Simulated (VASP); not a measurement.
# NaAg3 (Pm-3m) in VASP: a series of runs

Runs on NaAg3. Level: PBEsol. Tasks: single point, relaxation of cell and atoms.

Everything below comes from runs of VASP 6.6.1. Logs are shortened: lines on timing, memory, paths and dates and some standing lists are left out, and cuts for length are marked.

**1. The cell of the first run**

The structure is cubic, space group Pm-3m (No. 221). Conventional cell: a = 5.106 Å, b = 5.106 Å, c = 5.106 Å, α = 90.00°, β = 90.00°, γ = 90.00°. Na (site symmetry m-3m) has 6 Ag at 2.55 Å within 3.4 Å. Within 3.4 Å of Ag (site symmetry 4/mmm) lie 2 Na at 2.55 Å.

**2. Single point, PBEsol**

Input file INCAR:

```
SYSTEM = NaAg3
ALGO     = Normal         ! electronic algorithm
EDIFF    = 1E-6           ! SCF threshold, eV
ENCUT    = 500            ! plane-wave cutoff, eV
GGA      = PS             ! functional
GGA_COMPAT= .False.      
ISIF     = 2              ! what is computed and relaxed
ISMEAR   = -1             ! smearing method
LASPH    = .True.         ! aspherical terms in the spheres
LCHARG   = .False.        ! write CHGCAR
LREAL    = .False.        ! projectors in reciprocal space
LWAVE    = .False.        ! write WAVECAR
NBANDS   = 28             ! bands
NELM     = 120            ! most SCF steps
PREC     = Accurate       ! precision mode
SIGMA    = 0.05           ! smearing width, eV
```

Input file KPOINTS:

```
k-points
0
Gamma
  5 5 5
  0 0 0
```

Input file POSCAR:

```
NaAg3
1.0
    5.1064645951      0.0000000000      0.0000000000
    0.0000000000      5.1064645951      0.0000000000
    0.0000000000      0.0000000000      5.1064645951
Na Ag
1 3
Direct
    0.0000000000      0.0000000000      0.0000000000
    0.5000000000      0.0000000000      0.0000000000
    0.0000000000      0.0000000000      0.5000000000
    0.0000000000      0.5000000000      0.0000000000
```

Potentials or basis: VASP PAW PBE potentials, release 64 (Na_pv, Ag).

Run with:

```
$ cat potpaw_PBE.64/Na_pv/POTCAR potpaw_PBE.64/Ag/POTCAR > POTCAR
$ mpirun -np 1 vasp_std > vasp.out
```

OUTCAR:

```text
SYSTEM = NaAg3
   EDIFF = 1E-6
   ENCUT = 500
   GGA = PS
   ISIF = 2
   ISMEAR = -1
   LASPH = .True.
   LREAL = .False.
   NELM = 120
   PREC = Accurate

 ion  position               nearest neighbor table
   1  0.000  0.000  0.000-   2 2.55   3 2.55   4 2.55   3 2.55   4 2.55   2 2.55
   2  0.500  0.000  0.000-   1 2.55   1 2.55
   3  0.000  0.000  0.500-   1 2.55   1 2.55
   4  0.000  0.500  0.000-   1 2.55   1 2.55

  LATTYP: Found a simple cubic cell.
 ALAT       =     5.1064645951

  Lattice vectors:

 A1 = (   5.1064645951,   0.0000000000,   0.0000000000)
 A2 = (   0.0000000000,   5.1064645951,   0.0000000000)
 A3 = (   0.0000000000,   0.0000000000,   5.1064645951)

Analysis of symmetry for initial positions (statically):
=====================================================================
 Subroutine PRICEL returns:
 Original cell was already a primitive cell.

 Routine SETGRP: Setting up the symmetry group for a
 simple cubic supercell.

 Subroutine GETGRP returns: Found 48 space group operations
 (whereof 48 operations were pure point group operations)
 out of a pool of 48 trial point group operations.

The static configuration has the point symmetry O_h .

Analysis of symmetry for dynamics (positions and initial velocities):
=====================================================================
 Subroutine PRICEL returns:
 Original cell was already a primitive cell.

 Routine SETGRP: Setting up the symmetry group for a
 simple cubic supercell.

 Subroutine GETGRP returns: Found 48 space group operations
 (whereof 48 operations were pure point group operations)
 out of a pool of 48 trial point group operations.

The dynamic configuration has the point symmetry O_h .

 Subroutine INISYM returns: Found 48 space group operations
 (whereof 48 operations are pure point group operations),
 and found     1 'primitive' translations

----------------------------------------------------------------------------------------

                                     Primitive cell

  volume of cell :     133.1561

  direct lattice vectors                    reciprocal lattice vectors
     5.106464595  0.000000000  0.000000000     0.195830203  0.000000000  0.000000000
     0.000000000  5.106464595  0.000000000     0.000000000  0.195830203  0.000000000
     0.000000000  0.000000000  5.106464595     0.000000000  0.000000000  0.195830203
[... 71 lines left out ...]
   ENCUT  =  500.0 eV  36.75 Ry    6.06 a.u.   9.31  9.31  9.31*2*pi/ulx,y,z
   NELM   =    120;   NELMIN=  2; NELMDL= -5     # of ELM steps
   EDIFF  = 0.1E-05   stopping-criterion for ELM
   LREAL  =      F    real-space projection
   EDIFFG = 0.1E-04   stopping-criterion for IOM
   NSW    =      0    number of steps for IOM
   IBRION =     -1    ionic relax: 0-MD 1-quasi-New 2-CG
   NFREE  =      0    steps in history (QN), initial steepest desc. (CG)
   ISIF   =      2    stress and relaxation
   ISYM   =      2    0-nonsym 1-usesym 2-fastsym
   POTIM  = 0.5000    time-step for ionic-motion
   TEBEG  =    0.0;   TEEND  =   0.0 temperature during run
   PSTRESS=    0.0 pullay stress
   NELECT =      40.0000    total number of electrons
   NUPDOWN=      -1.0000    fix difference up-down
   EMIN   =  10.00;   EMAX   =-10.00  energy-range for DOS
   EFERMI =   0.00;   METHOD = LEGACY
   ISMEAR =    -1;   SIGMA  =   0.05  broadening in eV -4-tet -1-fermi 0-gaus
   EFERMI_NEDOS =   21; number of points for ismear=-14 and -15
   IALGO  =     38    algorithm
   IMIX   =      4    mixing-type and parameters
     AMIX     =   0.40;   BMIX     =  1.00
     AMIX_MAG =   1.60;   BMIX_MAG =  1.00
  volume/ion in A,a.u.               =      33.29       224.65
  Fermi-wavevector in a.u.,A,eV,Ry     =   1.096414  2.071922 16.355880  1.202123
  Thomas-Fermi vector in A             =   2.232755
   LORBIT       =      0    0 simple, 1 ext, 2 COOP (PROOUT), +10 PAW based schemes
   GGA     = PS    functional components
   LHFCALC =     F    Hartree Fock is set to
   AEXX    =    0.0000 exact exchange contribution
   IVDW    =     0    specifies the selected vdW correction
   LEPSILON=     F    determine dielectric tensor
   LRPA    =     F    only Hartree local field effects (RPA)
 non-spin polarized calculation
  energy-cutoff  :      500.00
  volume of cell :      133.16
 maximum number of plane-waves:      3407
 NGX is ok and might be reduce to    40
   NGX = 19   NGY = 19   NGZ = 19

 number of electron      39.9999984 magnetization

 Free energy of the ion-electron system (eV)
  ---------------------------------------------------
  ext. energy  EPLUGINS =         0.00000000
  ---------------------------------------------------
  free energy    TOTEN  =        -6.21057599 eV

  energy without entropy =       -6.20469286  energy(sigma->0) =       -6.20763443

 E-fermi :   1.1341     XC(G=0):  -7.9949

 val. band max:        0.9927398094   @ k =   0.4000   0.4000   0.2000
 cond. band min:       1.3181431549   @ k =   0.2000   0.0000   0.0000
 fundamental gap:      0.3254033456
 Fermi energy:         1.1341498404

 k-point     1 :       0.0000    0.0000    0.0000
  band No.  band energies     occupation
      1     -22.6187      2.00000
      2     -22.6187      2.00000
      3     -22.6187      2.00000
      4      -3.6948      2.00000
      5      -3.1284      2.00000
      6      -3.1284      2.00000
[... 299 lines left out ...]
     27       9.9409      0.00000
     28       9.9409      0.00000

------------------------ aborting loop because EDIFF is reached ----------------------------------------

  FORCE on cell =-STRESS in cart. coord.  units (eV):
  Direction    XX          YY          ZZ          XY          YZ          ZX
  --------------------------------------------------------------------------------------
  -------------------------------------------------------------------------------------
  Total        0.0678782      0.0678782      0.0678782      0.0000000      0.0000000     -0.0000000
  in kB        0.8167324      0.8167324      0.8167324      0.0000000      0.0000000     -0.0000000
  external PRESSURE =       0.8167324 kB  Pullay stress =       0.0000000 kB

 VOLUME and BASIS-vectors are now :
 -----------------------------------------------------------------------------
  energy-cutoff  :      500.00
  volume of cell :      133.16
      direct lattice vectors                 reciprocal lattice vectors
     5.106464595  0.000000000  0.000000000     0.195830203  0.000000000  0.000000000
     0.000000000  5.106464595  0.000000000     0.000000000  0.195830203  0.000000000
     0.000000000  0.000000000  5.106464595     0.000000000  0.000000000  0.195830203

 POSITION                                       TOTAL-FORCE (eV/Angst)
 -----------------------------------------------------------------------------------
      0.00000      0.00000      0.00000         0.000000      0.000000      0.000000
      2.55323      0.00000      0.00000         0.000000      0.000000      0.000000
      0.00000      0.00000      2.55323         0.000000      0.000000      0.000000
      0.00000      2.55323      0.00000         0.000000      0.000000      0.000000
 -----------------------------------------------------------------------------------
    total drift:                               -0.000000     -0.000000     -0.000000

  FREE ENERGIE OF THE ION-ELECTRON SYSTEM (eV)
  ---------------------------------------------------
  free  energy   TOTEN  =        -6.2105759920 eV

  energy  without entropy=       -6.2046928640  energy(sigma->0) =       -6.20763443
```

OSZICAR:

```text
N       E                     dE             d eps       ncg     rms          rms(c)
DAV:   1     0.264916102612E+03    0.26492E+03   -0.18671E+04   560   0.130E+03
DAV:   2     0.393997780410E+01   -0.26098E+03   -0.24845E+03   580   0.309E+02
DAV:   3    -0.637672567030E+01   -0.10317E+02   -0.10223E+02   628   0.682E+01
DAV:   4    -0.650689229667E+01   -0.13017E+00   -0.13009E+00   620   0.744E+00
DAV:   5    -0.651012278263E+01   -0.32305E-02   -0.32304E-02   620   0.112E+00    0.336E+00
DAV:   6    -0.622045894215E+01    0.28966E+00   -0.12407E+00   596   0.765E+00    0.154E+00
DAV:   7    -0.621418219091E+01    0.62768E-02   -0.19288E-02   604   0.753E-01    0.913E-01
DAV:   8    -0.621038719345E+01    0.37950E-02   -0.39924E-03   608   0.404E-01    0.459E-02
DAV:   9    -0.621050254178E+01   -0.11535E-03   -0.29888E-04   628   0.117E-01    0.318E-02
DAV:  10    -0.621056584854E+01   -0.63307E-04   -0.71512E-05   584   0.422E-02    0.551E-03
DAV:  11    -0.621057059666E+01   -0.47481E-05   -0.37801E-06   528   0.116E-02    0.298E-03
DAV:  12    -0.621057556362E+01   -0.49670E-05   -0.72996E-06   476   0.106E-02    0.178E-03
DAV:  13    -0.621057599203E+01   -0.42841E-06   -0.76556E-07   440   0.518E-03
   1 F= -.62105760E+01 E0= -.62076344E+01  d E =-.588313E-02
```

stdout:

```text
POSCAR found type information on POSCAR NaAg
 POSCAR found :  2 types and       4 ions
 scaLAPACK will be used
 -----------------------------------------------------------------------------
|                                                                             |
|                                                                             |
|     You enforced a specific xc type in the INCAR file but a different       |
|     I HOPE YOU KNOW WHAT YOU ARE DOING!                                     |
|                                                                             |
 -----------------------------------------------------------------------------

 LDA part: xc-table for (Slater+PW92), standard interpolation
 POSCAR, INCAR and KPOINTS ok, starting setup
 FFT: planning ... GRIDC
 FFT: planning ... GRID_SOFT
 FFT: planning ... GRID
 WAVECAR not read
 entering main loop
```

Wall time 41 s (1 thread of Intel Xeon (Emerald Rapids), shared host); peak memory 0.24 GiB.

What came out:

```
Free energy            : -6.2106 eV
Pressure               : 0.1 GPa
Band gap on the k mesh : zero (bands 20 and 21 overlap by 2.44 eV)
```

Caveat: the PAW data sets were made with another functional, which shifts forces and pressure a little.

**3. Relaxation of cell and atoms, PBEsol, target pressure 30 GPa, at which the enthalpy is minimised**

This run uses another cell than the first one, of 24.81 Å³/atom.

Input file INCAR:

```
SYSTEM = NaAg3
  PREC = Accurate
  ENCUT = 500
  EDIFF = 1E-7
  ISMEAR = -1
  SIGMA = 0.05
  LREAL = .False.
  LASPH = .True.
  NELM = 120
  ALGO = Normal
  ISIF = 3
  LWAVE = .False.
  LCHARG = .False.
  GGA = PS
  IBRION = 2
  NSW = 80
  EDIFFG = -0.01
  PSTRESS = 300.0
  GGA_COMPAT = .False.
  NELMIN = 4
```

Input file KPOINTS:

```
regular mesh
0
Gamma
  5 5 5
  0 0 0
```

Input file POSCAR:

```
NaAg3
1.0
    4.6300000000      0.0000000000      0.0000000000
    0.0000000000      4.6300000000      0.0000000000
    0.0000000000      0.0000000000      4.6300000000
Na Ag
1 3
Direct
    0.0000000000      0.0000000000      0.0000000000
    0.5000000000      0.0000000000      0.0000000000
    0.0000000000      0.0000000000      0.5000000000
    0.0000000000      0.5000000000      0.0000000000
```

Potentials or basis: VASP PAW PBE potentials, release 64 (Na_pv, Ag).

Run with:

```
$ cat potpaw_PBE.64/Na_pv/POTCAR potpaw_PBE.64/Ag/POTCAR > POTCAR
$ mpirun -np 1 vasp_std > vasp.out
```

Wall time 2.4 min (1 thread of Intel Xeon 8481C, shared host); peak memory 0.22 GiB.

The run converged. Its results:

| Property | Result |
| --- | --- |
| Free energy | -3.2151 eV |
| Relaxed volume | 19.43 Å³/atom |
| Relaxed cell | a = 4.267 Å, b = 4.267 Å, c = 4.267 Å, α = 90.00°, β = 90.00°, γ = 90.00° |
| Space group after relaxing (to 0.1 Å) | Pm-3m (No. 221) |
| Energy change on relaxing (the run minimises the enthalpy) | +577.0 meV/atom |
| Ionic steps | 7 |
| Pressure after relaxing | 30.0 GPa |
| Band gap on the k mesh | zero (bands 20 and 21 overlap by 2.57 eV) |

Step by step:
| step | energy change (eV) | largest force (eV/Å) | pressure (GPa) | volume (Å³) |
| --- | --- | --- | --- | --- |
| 1 | 0.0000 | 0.0000 | 8.59 | 99.25 |
| 2 | 8.9109 | 0.0000 | 96.05 | 58.84 |
| 3 | 2.0936 | 0.0000 | 28.00 | 78.89 |
| 4 | 2.2470 | 0.0000 | 29.43 | 78.03 |
| 5 | 2.3195 | 0.0000 | 30.10 | 77.64 |
| 6 | 2.2956 | 0.0000 | 29.88 | 77.77 |
| 7 | 2.3080 | 0.0000 | 30.01 | 77.70 |

Final structure:
```
Na Ag
1.0
     4.26722    0.00000    0.00000
     0.00000    4.26722    0.00000
     0.00000    0.00000    4.26722
Na Ag
1 3
Cartesian
  0.0000 0.0000 0.0000
  2.1336 0.0000 0.0000
  0.0000 0.0000 2.1336
  0.0000 2.1336 0.0000
```

Levels at points of the mesh, in eV from the Fermi level:
```tsv
k point	band 16	band 17	band 18	band 19	band 20	band 21	band 22	band 23
(0.00, 0.00, 0.00)	-3.61	-3.61	-3.61	-3.35	2.16	2.16	2.16	4.46
```

Caveat: the cell is relaxed towards a set pressure, so the run minimises the enthalpy, not the energy; the volume moved by over 15 % at a fixed basis, so the end points are rough; the PAW data sets were made with another functional, which shifts forces and pressure a little.

**4. Single point, PBEsol**

This run uses another cell than the first one, of 24.07 Å³/atom.

Input file INCAR:

```
SYSTEM = NaAg3
ALGO     = Normal         ! electronic algorithm
EDIFF    = 1E-6           ! SCF threshold, eV
ENCUT    = 500            ! plane-wave cutoff, eV
GGA      = PS             ! functional
GGA_COMPAT= .FALSE.      
ISIF     = 2              ! what is computed and relaxed
ISMEAR   = -1             ! smearing method
LASPH    = .TRUE.         ! aspherical terms in the spheres
LCHARG   = .FALSE.        ! write CHGCAR
LREAL    = .FALSE.        ! projectors in reciprocal space
LWAVE    = .FALSE.        ! write WAVECAR
NBANDS   = 28             ! bands
NELM     = 120            ! most SCF steps
PREC     = Accurate       ! precision mode
SIGMA    = 0.05           ! smearing width, eV
```

Input file KPOINTS:

```
k-points
0
G
  5 5 5
  0 0 0
```

Input file POSCAR:

```
NaAg3
1.0
    4.5830605156      0.0000000000      0.0000000000
    0.0000000000      4.5830605156      0.0000000000
    0.0000000000      0.0000000000      4.5830605156
Na Ag
1 3
Direct
    0.0000000000      0.0000000000      0.0000000000
    0.5000000000      0.0000000000      0.0000000000
    0.0000000000      0.0000000000      0.5000000000
    0.0000000000      0.5000000000      0.0000000000
```

Run with:

```
$ cat potpaw_PBE.64/Na_pv/POTCAR potpaw_PBE.64/Ag/POTCAR > POTCAR
$ mpirun -np 1 vasp_std > vasp.out
```

It took 22 s on 1 thread of Intel Xeon 8481C, shared host; peak memory 0.21 GiB.

It converged, with:

| Property | Result |
| --- | --- |
| Free energy | -5.3469 eV |
| Pressure | 10.3 GPa |
| Band gap on the k mesh | zero (bands 20 and 21 overlap by 2.59 eV) |

Levels at points of the mesh, in eV from the Fermi level:
```
           k point  band 15  band 16  band 17  band 18  band 19  band 20  band 21  band 22  band 23  band 24
(0.00, 0.00, 0.00)    -3.79    -3.47    -3.47    -3.47    -3.27     2.09     2.09     2.09     3.39     3.39
```

Caveat: the cell stands under pressure; the PAW data sets were made with another functional, which shifts forces and pressure a little.

[end of part 1 of 2]

The gap in the log of VASP goes by the Fermi energy; the results here count the filled bands.